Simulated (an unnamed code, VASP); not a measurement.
# Cross-check of Ti12Al10O39 (partly crystallised 71TiO2-29Al2O3 (mol %)) between VASP and the unnamed code, part 2 of 2

Aim: how closely do two programs agree when they are given the same cell, functional and k mesh? Of the first pair: The structure shown is the start of the unnamed-code relaxation below; VASP solves that cell, so the two are compared at the walk's first step.

VASP 6.6.1 and the unnamed code.

So far. Step 4 (Comparison): The forces differ by 30 meV/Å r.m.s., which is 4.6 % of the r.m.s. force of 0.644 eV/Å (both taken over all components). Step 5 (unnamed code: relaxation, PBE): This is the run of step 2 again, met here at its other cell.

## (6) VASP: single point, PBE, relaxed cell, pair 2

Level of this step: PBE, no spin polarisation; plane waves and PAW (Ti_sv, Al, O) (VASP).

The same cell, functional and mesh now go to VASP, with its own data sets.

The input, INCAR:

```
SYSTEM = Ti12Al10O39
PREC = Accurate
ENCUT = 600
EDIFF = 1E-06
NELM = 120
ISMEAR = 0
SIGMA = 0.01
LREAL = Auto
ALGO = Normal
GGA = PE
NBANDS = 496
LASPH = .TRUE.
LORBIT = 11
LWAVE = .FALSE.
LCHARG = .FALSE.
ISIF = 2
GGA_COMPAT = .FALSE.
EFERMI = MIDGAP
NCORE = 4
```

The input, POSCAR:

```
Ti12Al10O39
1.0
   11.2339190000      0.1260310000     -0.0625180000
    0.1260310000     11.0586480000      0.1293550000
   -0.0625180000      0.1293550000     11.2853060000
Ti Al O
24 20 78
Direct
    0.6354900000      0.6072500000      0.3991700000
    0.0693300000      0.0791200000      0.6124000000
    0.7091400000      0.9852400000      0.4926500000
    0.4091900000      0.5525300000      0.5713800000
    0.2055600000      0.9194000000      0.9435300000
    0.9092300000      0.4560200000      0.3039400000
    0.6377100000      0.8846000000      0.2534000000
    0.4702500000      0.3708300000      0.8285100000
    0.9115200000      0.9855400000      0.0576100000
    0.3819100000      0.7544200000      0.1654400000
    0.6581300000      0.8826200000      0.9364800000
    0.1960100000      0.6431000000      0.8929400000
    0.8608900000      0.8997600000      0.7474500000
    0.2113100000      0.2162500000      0.2526500000
    0.6481100000      0.3131900000      0.5760900000
    0.7295500000      0.5404100000      0.9371000000
    0.9120500000      0.2709800000      0.8467200000
    0.9291000000      0.1511600000      0.3237600000
    0.6509000000      0.1119900000      0.7612700000
    0.2721000000      0.4809200000      0.1439400000
    0.1737600000      0.4180700000      0.4305900000
    0.7650600000      0.2873000000      0.0898300000
    0.3631400000      0.0651800000      0.6040300000
    0.9667600000      0.6734300000      0.0734500000
    0.5071100000      0.6711500000      0.8835900000
    0.1229000000      0.5870200000      0.6163400000
    0.4464100000      0.2543000000      0.1187000000
    0.9527300000      0.3889400000      0.5984900000
    0.6328900000      0.1962000000      0.3141400000
    0.6606300000      0.6034500000      0.6576400000
[... 86 atom lines left out ...]
    0.1483000000      0.4187700000      0.6082800000
    0.4610200000      0.2476700000      0.9529300000
    0.8313800000      0.9033200000      0.5737800000
    0.4128400000      0.2233200000      0.2822800000
    0.5512000000      0.5128800000      0.3055300000
    0.8937100000      0.5988400000      0.9433900000
```

The input, KPOINTS:

```
Automatic mesh
0
Gamma
1 1 1
0 0 0
```

The projector-augmented-wave data sets are Ti_sv, Al and O (PBE family, release 64).

Command:

```console
> mpirun -np 16 vasp_gam
```

Log:

```text
[... set-up lines as in an earlier step ...]
 entering main loop
       N       E                     dE             d eps       ncg     rms          rms(c)
DAV:   1     0.151291204677E+05    0.15129E+05   -0.48562E+05   992   0.214E+03
DAV:   2     0.241762435427E+04   -0.12711E+05   -0.12036E+05  1000   0.623E+02
DAV:   3    -0.859771720618E+03   -0.32774E+04   -0.30557E+04  1144   0.275E+02
DAV:   4    -0.123145891557E+04   -0.37169E+03   -0.36942E+03  1296   0.102E+02
[...]
DAV:  19    -0.100573163193E+04   -0.77627E-05   -0.18018E-05  1280   0.103E-02    0.908E-03
DAV:  20    -0.100573163510E+04   -0.31630E-05   -0.48484E-06   992   0.656E-03    0.421E-03
DAV:  21    -0.100573163559E+04   -0.49449E-06   -0.32499E-06   824   0.380E-03
   1 F= -.10057316E+04 E0= -.10057316E+04  d E =0.000000E+00
```

Hardware: 16 MPI ranks of Intel Xeon 6975P-C (Granite Rapids), shared host.

Parts of OUTCAR (step 6):

```text
  Total        1.0021760      0.7118830      1.0212209      0.1382993     -0.0499458     -0.0658997
  in kB        1.1456071      0.8137675      1.1673777      0.1580926     -0.0570940     -0.0753313
  external PRESSURE =       1.0422508 kB  Pullay stress =       0.0000000 kB

 POSITION                                       TOTAL-FORCE (eV/Angst)
 -----------------------------------------------------------------------------------
      7.19062      6.84709      4.54358         0.028929     -0.009457      0.111890
      0.75053      0.96291      6.91702         0.021350      0.034050     -0.021839
      8.05979     11.04852      5.64282        -0.010041      0.094282     -0.073193
      4.63072      6.23572      6.49409         0.044393      0.022370     -0.019509
      2.36613     10.31528     10.75410        -0.036662     -0.053108      0.008318
     10.25269      5.19687      3.43220         0.111911     -0.046158     -0.014754
[...]
3.20322      7.20957      7.17771        -0.061375      0.044960      0.024196
      1.08266      8.40161      6.68342        -0.009874      0.003016     -0.002644
      3.15212      8.89150      4.79283        -0.000327     -0.007040      0.007300
      3.99362      5.00916      5.22508        -0.001386     -0.053031     -0.033064
     11.28772     11.14163      8.23978         0.000348     -0.023914      0.060160
      9.44573     10.24014     10.48440         0.012338     -0.003233     -0.012533
     10.75146      6.41458      6.81258         0.002125      0.002709      0.005970
[...]
-----------------------------------------------------------------------------------
    total drift:                               -0.000930     -0.001700      0.003234

  FREE ENERGIE OF THE ION-ELECTRON SYSTEM (eV)
  ---------------------------------------------------
  free  energy   TOTEN  =     -1005.7316355924 eV

  energy  without entropy=    -1005.7316355924  energy(sigma->0) =    -1005.73163559

[... 1 part as in an earlier step ...]

[... 2 further parts left out ...]
[key lines of the parts left out:]
E-fermi :   4.6785
```

The run ends at a pressure of 0.10 GPa, with forces up to 0.14 eV/Å.

## (7) Comparison

What differs besides the data sets and the points named for the pairs above, as far as they apply: the cutoff is 420 eV in the unnamed code and 600 eV in VASP (PREC = Accurate, projectors in real space). Total energies have different zeros and are not compared.

Compared:

```tsv
quantity	unnamed code	VASP	difference
pressure (GPa)	-0.01	0.10	-0.11
gap on the k mesh (eV)	2.615	2.589	+0.025
```

Forces on 7 of the 122 atoms, those with the largest forces and the largest differences (eV/Å; atoms numbered as in POSCAR):

```tsv
atom	unnamed code x, y, z	VASP x, y, z
Ti1	-0.003, -0.007, -0.008	0.029, -0.009, 0.112
Ti3	-0.022, 0.018, -0.010	-0.010, 0.094, -0.073
Ti6	-0.004, -0.002, 0.024	0.112, -0.046, -0.015
Ti8	-0.008, -0.005, 0.005	-0.042, -0.078, 0.067
O97	0.002, -0.001, -0.001	-0.111, 0.050, 0.056
O98	-0.005, -0.001, -0.002	0.115, -0.003, -0.003
O115	-0.006, -0.004, 0.000	0.135, 0.028, 0.003
```

The forces differ by 34 meV/Å r.m.s., where the r.m.s. force is 0.009 eV/Å in the unnamed code and 0.035 eV/Å in VASP: the atoms lie near their places of rest in the unnamed code, so a percentage would say little (all taken over all components). A gap on the mesh is an upper bound, since the band edges may lie between its points.

## (8) Outcome

| Quantity | Value |
| --- | --- |
| r.m.s. force difference (single point, PBE, start cell, pair 1) | 4.6 % of the r.m.s. force |
| r.m.s. force difference (single point, PBE, relaxed cell, pair 2) | 34 meV/Å |

The r.m.s. force difference is 34 meV/Å (single point, PBE, relaxed cell, pair 2), beyond the 12 meV/Å picked in this series as the mark of a large difference. What causes the difference of the single point, PBE, start cell, pair 1 pair stays open here. What causes the difference of the single point, PBE, relaxed cell, pair 2 pair stays open here. Such differences can come from data sets, numerical settings and the points named under the comparisons, not from the functional's error against experiment.

[Lines on the potential files, build, host, timing and source positions are cut from VASP's logs without a mark.]

[Logs are printed without paths, hosts, clocks, repeated set-up lines and the standing remarks that a program may print on its own settings, such as how far it seeks lower states.]

[Hosts, paths, dates, database ids (printed as entryN), source tags and the programs' standing remarks are cut or masked in the printed files.]

[VASP runs that did not converge can be left out without a line of their own.]
